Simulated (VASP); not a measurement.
Calculation: PBEsol GGA, VASP's PBE PAW potentials (set 64) (plane waves; VASP).

Gaps are without spin-orbit coupling.

**Question.** Order these relaxed crystals by band gap, smallest first: TlF, Pbcm (57); HgBr2, Cmc2_1 (36); Li2S, Fm-3m (225); SnO, Pmn2_1 (31).

**Answer.** SnO, Pmn2_1 (31) (1.25 eV), HgBr2, Cmc2_1 (36) (2.10 eV), TlF, Pbcm (57) (2.77 eV), Li2S, Fm-3m (225) (3.20 eV)
